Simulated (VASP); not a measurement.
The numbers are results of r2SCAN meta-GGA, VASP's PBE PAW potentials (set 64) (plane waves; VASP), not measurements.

The input files of a VASP run:

File POSCAR:
```
Te
1
    2.1032518242    -3.6429383996    -0.0000000000
    2.1032518242     3.6429383996     0.0000000000
    0.0000000000     0.0000000000     5.9613749213
Te
3
Direct
  1.0000000000   0.2854351560   0.6666670000
  0.7145648441   0.7145648441   1.0000000000
  0.2854351560   1.0000000000   0.3333330000
```

### KPOINTS
```
Automatic mesh
0
Gamma
6 6 4
0 0 0
```

### INCAR
```
ALGO = Normal
EDIFF = 1E-6
EDIFFG = -0.02
ENCUT = 500
IBRION = 2
ISIF = 3
ISMEAR = 0
LASPH = .TRUE.
LCHARG = .FALSE.
LMAXMIX = 4
LMIXTAU = .TRUE.
LREAL = .FALSE.
LWAVE = .FALSE.
METAGGA = R2SCAN
NELM = 100
NSW = 40
PREC = Accurate
PSTRESS = 100
SIGMA = 0.05
SYSTEM = Te
```

POTCAR, in this order: Te (PBE.64 set). Program: vasp_std.

The resulting files:

**OSZICAR**
```
...
DAV:   8    -0.757974869505E+02   -0.91538E-05   -0.46590E-05   624   0.884E-02    0.191E-02
DAV:   9    -0.757975089964E+02   -0.22046E-04   -0.25962E-05   624   0.697E-02    0.768E-03
DAV:  10    -0.757975179062E+02   -0.89098E-05   -0.71772E-06   634   0.355E-02    0.349E-03
DAV:  11    -0.757975181374E+02   -0.23123E-06   -0.41049E-07   322   0.890E-03
   3 F= -.70416716E+02 E0= -.70416236E+02  d E =-.858672E-01
       N       E                     dE             d eps       ncg     rms          rms(c)
DAV:   1    -0.757912854342E+02    0.62325E-02   -0.10987E-03   639   0.176E-01    0.510E-02
DAV:   2    -0.757912739084E+02    0.11526E-04   -0.38956E-05   679   0.425E-02    0.213E-02
DAV:   3    -0.757912661820E+02    0.77264E-05   -0.13750E-05   629   0.209E-02    0.143E-02
DAV:   4    -0.757912664480E+02   -0.26601E-06   -0.12555E-06   332   0.823E-03
   4 F= -.70416758E+02 E0= -.70416278E+02  d E =-.859087E-01
       N       E                     dE             d eps       ncg     rms          rms(c)
DAV:   1    -0.757727649299E+02    0.18501E-01   -0.45604E-01   629   0.387E+00    0.666E-01
DAV:   2    -0.757734211165E+02   -0.65619E-03   -0.18338E-02   709   0.926E-01    0.163E-01
DAV:   3    -0.757733877174E+02    0.33399E-04   -0.75689E-04   684   0.209E-01    0.115E-01
DAV:   4    -0.757732666259E+02    0.12109E-03   -0.44190E-04   659   0.136E-01    0.637E-02
DAV:   5    -0.757732541316E+02    0.12494E-04   -0.14662E-04   649   0.111E-01    0.276E-02
DAV:   6    -0.757733135916E+02   -0.59460E-04   -0.54807E-05   624   0.786E-02    0.916E-03
DAV:   7    -0.757733228809E+02   -0.92893E-05   -0.12601E-05   644   0.381E-02    0.438E-03
DAV:   8    -0.757733283875E+02   -0.55066E-05   -0.12174E-06   367   0.128E-02    0.147E-03
DAV:   9    -0.757733271752E+02    0.12123E-05   -0.50846E-07   312   0.653E-03    0.805E-04
DAV:  10    -0.757733281553E+02   -0.98011E-06   -0.72747E-08   312   0.282E-03
   5 F= -.70430274E+02 E0= -.70429693E+02  d E =-.135169E-01
       N       E                     dE             d eps       ncg     rms          rms(c)
DAV:   1    -0.756887633087E+02    0.84564E-01   -0.40644E+00   644   0.116E+01    0.190E+00
DAV:   2    -0.756933115485E+02   -0.45482E-02   -0.16099E-01   669   0.275E+00    0.483E-01
DAV:   3    -0.756923900170E+02    0.92153E-03   -0.70734E-03   709   0.631E-01    0.298E-01
DAV:   4    -0.756911385858E+02    0.12514E-02   -0.37752E-03   664   0.391E-01    0.177E-01
DAV:   5    -0.756910538854E+02    0.84700E-04   -0.11416E-03   629   0.305E-01    0.806E-02
DAV:   6    -0.756914263413E+02   -0.37246E-03   -0.45461E-04   624   0.220E-01    0.270E-02
DAV:   7    -0.756915539170E+02   -0.12758E-03   -0.11190E-04   644   0.113E-01    0.134E-02
DAV:   8    -0.756915886161E+02   -0.34699E-04   -0.12127E-05   679   0.401E-02    0.354E-03
DAV:   9    -0.756915889212E+02   -0.30506E-06   -0.34638E-06   597   0.190E-02
   6 F= -.70446109E+02 E0= -.70445806E+02  d E =-.293516E-01
       N       E                     dE             d eps       ncg     rms          rms(c)
DAV:   1    -0.757056110105E+02   -0.14022E-01   -0.74973E-02   634   0.157E+00    0.262E-01
DAV:   2    -0.757056945138E+02   -0.83503E-04   -0.29475E-03   674   0.374E-01    0.695E-02
DAV:   3    -0.757056838821E+02    0.10632E-04   -0.13589E-04   694   0.871E-02    0.438E-02
DAV:   4    -0.757056526119E+02    0.31270E-04   -0.68405E-05   664   0.524E-02    0.280E-02
DAV:   5    -0.757056555609E+02   -0.29490E-05   -0.26907E-05   634   0.464E-02    0.929E-03
DAV:   6    -0.757056544144E+02    0.11465E-05   -0.89928E-06   624   0.302E-02    0.340E-03
DAV:   7    -0.757056602669E+02   -0.58525E-05   -0.12730E-06   332   0.115E-02    0.109E-03
DAV:   8    -0.757056583173E+02    0.19496E-05   -0.17115E-07   312   0.476E-03    0.742E-04
DAV:   9    -0.757056596362E+02   -0.13189E-05   -0.64837E-08   312   0.271E-03    0.352E-04
DAV:  10    -0.757056596872E+02   -0.51035E-07   -0.82767E-09   312   0.993E-04
   7 F= -.70446453E+02 E0= -.70446144E+02  d E =-.296959E-01
       N       E                     dE             d eps       ncg     rms          rms(c)
DAV:   1    -0.757032906878E+02    0.23689E-02   -0.22655E-03   639   0.273E-01    0.456E-02
DAV:   2    -0.757032923066E+02   -0.16188E-05   -0.88945E-05   669   0.649E-02    0.119E-02
DAV:   3    -0.757032910295E+02    0.12771E-05   -0.40703E-06   699   0.150E-02    0.747E-03
DAV:   4    -0.757032910334E+02   -0.39138E-08   -0.18277E-06   397   0.915E-03
   8 F= -.70446460E+02 E0= -.70446160E+02  d E =-.297025E-01
       N       E                     dE             d eps       ncg     rms          rms(c)
DAV:   1    -0.757165185741E+02   -0.13228E-01   -0.45441E-02   639   0.131E+00    0.144E-01
DAV:   2    -0.757167069899E+02   -0.18842E-03   -0.22648E-03   689   0.316E-01    0.642E-02
DAV:   3    -0.757166632411E+02    0.43749E-04   -0.10787E-04   699   0.737E-02    0.356E-02
DAV:   4    -0.757166538160E+02    0.94251E-05   -0.24940E-05   644   0.353E-02    0.314E-02
DAV:   5    -0.757166376911E+02    0.16125E-04   -0.16498E-05   639   0.366E-02    0.760E-03
DAV:   6    -0.757166516410E+02   -0.13950E-04   -0.90460E-06   624   0.291E-02    0.637E-03
DAV:   7    -0.757166511127E+02    0.52837E-06   -0.73139E-07   312   0.839E-03
   9 F= -.70447476E+02 E0= -.70447202E+02  d E =-.101632E-02
       N       E                     dE             d eps       ncg     rms          rms(c)
DAV:   1    -0.757259001906E+02   -0.92485E-02   -0.25021E-02   644   0.970E-01    0.106E-01
DAV:   2    -0.757260014612E+02   -0.10127E-03   -0.12387E-03   679   0.234E-01    0.462E-02
DAV:   3    -0.757259793547E+02    0.22106E-04   -0.59019E-05   704   0.544E-02    0.263E-02
DAV:   4    -0.757259730848E+02    0.62699E-05   -0.13513E-05   644   0.260E-02    0.226E-02
DAV:   5    -0.757259663640E+02    0.67208E-05   -0.80227E-06   644   0.246E-02    0.452E-03
DAV:   6    -0.757259712848E+02   -0.49208E-05   -0.38823E-06   624   0.187E-02    0.435E-03
DAV:   7    -0.757259711190E+02    0.16586E-06   -0.30211E-07   312   0.516E-03
  10 F= -.70447661E+02 E0= -.70447398E+02  d E =-.120107E-02
       N       E                     dE             d eps       ncg     rms          rms(c)
DAV:   1    -0.757145868331E+02    0.11384E-01   -0.15532E-02   629   0.754E-01    0.115E-01
DAV:   2    -0.757146343348E+02   -0.47502E-04   -0.68136E-04   654   0.177E-01    0.505E-02
DAV:   3    -0.757146188887E+02    0.15446E-04   -0.43128E-05   714   0.496E-02    0.309E-02
DAV:   4    -0.757146187073E+02    0.18136E-06   -0.17607E-05   644   0.267E-02    0.222E-02
DAV:   5    -0.757146165161E+02    0.21912E-05   -0.22423E-06   432   0.152E-02    0.112E-02
DAV:   6    -0.757146221546E+02   -0.56385E-05   -0.19020E-06   367   0.140E-02    0.321E-03
DAV:   7    -0.757146201274E+02    0.20272E-05   -0.46903E-07   312   0.664E-03    0.449E-04
DAV:   8    -0.757146207548E+02   -0.62734E-06   -0.55096E-08   312   0.229E-03
  11 F= -.70448075E+02 E0= -.70447820E+02  d E =-.414287E-03
       N       E                     dE             d eps       ncg     rms          rms(c)
DAV:   1    -0.757097679360E+02    0.48522E-02   -0.26844E-03   629   0.313E-01    0.482E-02
DAV:   2    -0.757097773885E+02   -0.94526E-05   -0.11811E-04   654   0.736E-02    0.208E-02
DAV:   3    -0.757097743519E+02    0.30366E-05   -0.73787E-06   714   0.203E-02    0.129E-02
DAV:   4    -0.757097756357E+02   -0.12838E-05   -0.30952E-06   624   0.112E-02    0.916E-03
DAV:   5    -0.757097743060E+02    0.13298E-05   -0.41680E-07   312   0.661E-03    0.474E-03
DAV:   6    -0.757097772687E+02   -0.29627E-05   -0.40398E-07   312   0.663E-03    0.139E-03
DAV:   7    -0.757097758623E+02    0.14064E-05   -0.11815E-07   312   0.345E-03    0.296E-04
DAV:   8    -0.757097760349E+02   -0.17261E-06   -0.99782E-09   312   0.959E-04
  12 F= -.70448124E+02 E0= -.70447868E+02  d E =-.462606E-03
```

### OUTCAR
```
------------------------ aborting loop because EDIFF is reached ----------------------------------------
  FORCE on cell =-STRESS in cart. coord.  units (eV):
  Direction    XX          YY          ZZ          XY          YZ          ZX
  --------------------------------------------------------------------------------------
  Total        5.2207535      5.2207487      5.2702700      0.0000000      0.0000000      0.0000000
  in kB       99.2226993     99.2226066    100.1637812      0.0000000      0.0000000      0.0000000
  external PRESSURE =      -0.4636376 kB  Pullay stress =     100.0000000 kB
  volume of cell :       84.30
      direct lattice vectors                 reciprocal lattice vectors
     2.019432724 -3.497758446  0.000000000     0.247594284 -0.142948693  0.000000000
     2.019432724  3.497758446 -0.000000000     0.247594284  0.142948693 -0.000000000
     0.000000000  0.000000000  5.967377839    -0.000000000  0.000000000  0.167577792
 POSITION                                       TOTAL-FORCE (eV/Angst)
 -----------------------------------------------------------------------------------
      2.61958     -2.45828      3.97825         0.002312      0.004005     -0.000000
      2.83858      0.00000      0.00000        -0.004624     -0.000000     -0.000000
      2.61958      2.45828      1.98912         0.002312     -0.004005      0.000000
 -----------------------------------------------------------------------------------
    total drift:                               -0.000204     -0.000388      0.000015
  FREE ENERGIE OF THE ION-ELECTRON SYSTEM (eV)
  ---------------------------------------------------
  free  energy   TOTEN  =       -75.7097760349 eV

  energy  without entropy=      -75.7092656815  energy(sigma->0) =      -75.70952086
  enthalpy is  TOTEN    =       -70.4481236371 eV   P V=        5.2616523978

 reached required accuracy - stopping structural energy minimisation
```
(Selected blocks of OUTCAR.)

CONTCAR:
```
Te
   1.00000000000000
     2.0194327236210836   -3.4977584461145388    0.0000000000000000
     2.0194327236210836    3.4977584461145388   -0.0000000000000000
     0.0000000000000000    0.0000000000000000    5.9673778385028298
  Te
     3
Direct
     0.9999999998446433    0.2971848093657464    0.6666669999999968
     0.7028151908896122    0.7028151908896122    0.0000000000000000
     0.2971848093657464    0.9999999998446433    0.3333330000000032
```

**OUTCAR**
```
 val. band max:        8.2027474408   @ k =   0.5000   0.0000   0.5000

 cond. band min:       8.2886378794   @ k =   0.3333   0.3333   0.5000


 Fermi energy:         8.2867320352

 k-point     1 :       0.0000    0.0000    0.0000
  band No.  band energies     occupation
      1      -7.0842      2.00000
      2      -3.1079      2.00000
      3      -3.1078      2.00000
      4       5.4231      2.00000
      5       5.9303      2.00000
      6       5.9303      2.00000
      7       6.6193      2.00000
      8       6.6193      2.00000
      9       6.9195      2.00000
     10       9.6540      0.00000
     11       9.6540      0.00000
     12      10.7885      0.00000
     13      13.3167      0.00000

 k-point     2 :       0.1667    0.0000    0.0000
  band No.  band energies     occupation
      1      -6.7856      2.00000
      2      -3.0466      2.00000
      3      -2.9388      2.00000
      4       3.4652      2.00000
      5       4.5117      2.00000
      6       4.8814      2.00000
      7       7.2819      2.00000
      8       7.6147      2.00000
      9       7.8630      2.00000
     10       9.2771      0.00000
     11       9.3801      0.00000
     12      10.1089      0.00000
     13      12.4585      0.00000

 k-point     3 :       0.3333    0.0000    0.0000
  band No.  band energies     occupation
      1      -5.9377      2.00000
      2      -3.3323      2.00000
      3      -2.5113      2.00000
      4       2.1337      2.00000
      5       3.0294      2.00000
      6       4.0306      2.00000
      7       5.1484      2.00000
      8       7.6209      2.00000
      9       7.8703      2.00000
     10       8.9300      0.00000
     11       9.3378      0.00000
     12      11.0396      0.00000
     13      11.7070      0.00000

 k-point     4 :       0.5000    0.0000    0.0000
  band No.  band energies     occupation
      1      -5.0203      2.00000
      2      -4.1255      2.00000
      3      -2.2336      2.00000
...
```

Energy and stress use the plane-wave basis of the starting cell. Unless said otherwise, spin-orbit coupling is left out, though it shifts the bands of the heavy elements here.

The compound is Te in the trig structure. This run relaxes it under an external pressure of 10 GPa, where real tellurium has already changed to other phases, so the cell is a hypothetical continuation of the low-pressure one. It is metallic on this mesh: the printed valence maximum and conduction minimum are sorted by occupation and don't mark a gap. Symmetry was kept, so distortions that lower it aren't found.
